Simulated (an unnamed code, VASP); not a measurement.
# Two plane-wave programs on MoWSeS3 (an interface model)

```
S Mo W Se
1.0
     3.14900    0.00000    0.00000
    -1.57450    2.72711    0.00000
     0.00000    0.00000   24.52000
S Mo W Se
3 1 1 1
Direct
  0.66667 0.33333 0.30587
  0.66667 0.33333 0.43312
  0.00000 0.00000 0.56362
  0.33333 0.66667 0.36949
  0.33333 0.66667 0.62602
  0.00000 0.00000 0.69413
```

Alike in both runs: task relaxation of the atoms; functional PBEsol; dispersion D3(BJ); k mesh 12 × 12 × 1; occupations gaussian, width 0.04 eV; no spin polarisation.

|  | VASP | unnamed code |
| --- | --- | --- |
| version | VASP 6.6.1 | unnamed code |
| potentials or method | VASP PAW PBE potentials, release 64 (S, Mo_sv, W_sv, Se) | scalar-relativistic, plane waves, PAW |
| plane-wave cutoff (eV) | 520 | 420 |
| valence electrons in the cell | 52 | 62 |

VASP gave:

| Property | Result |
| --- | --- |
| gap on the k mesh at the Fermi level, each at its own relaxed structure (eV) | 0.92 |
| energy change over the relaxation (meV/atom) | -14 |

**Question.** Which values does the unnamed code return?

**Answer.** gap on the k mesh at the Fermi level, each at its own relaxed structure (eV): 0.90; energy change over the relaxation (meV/atom): -14.

The two sets of potentials don't hold the same shells in valence. The unnamed code warned: «structure_snapped_to_symmetry».

Caveats: spin-orbit coupling is left out, which moves the levels of the heavy elements. PBEsol gaps usually lie below the measured ones, often by a third to a half.

How long it took:

|  | VASP | unnamed code |
| --- | --- | --- |
| wall time | not given | 56 s |
| run on | 1 core | 2 threads |
| processor | Intel Xeon 6975P-C (Granite Rapids) | Arm Neoverse V2 |
| launch command | `mpirun -np 1 vasp_std > vasp.out` | `dft run input.yaml --threads 2 --pin off --max-ram 5120MiB --backend cpu --events-out ev --progress --plain --runs-dir out` |

Each run was timed once on a shared host, so it is rough. The unnamed code's time covers its whole relaxation, of 5 steps. The unnamed code was a development build.
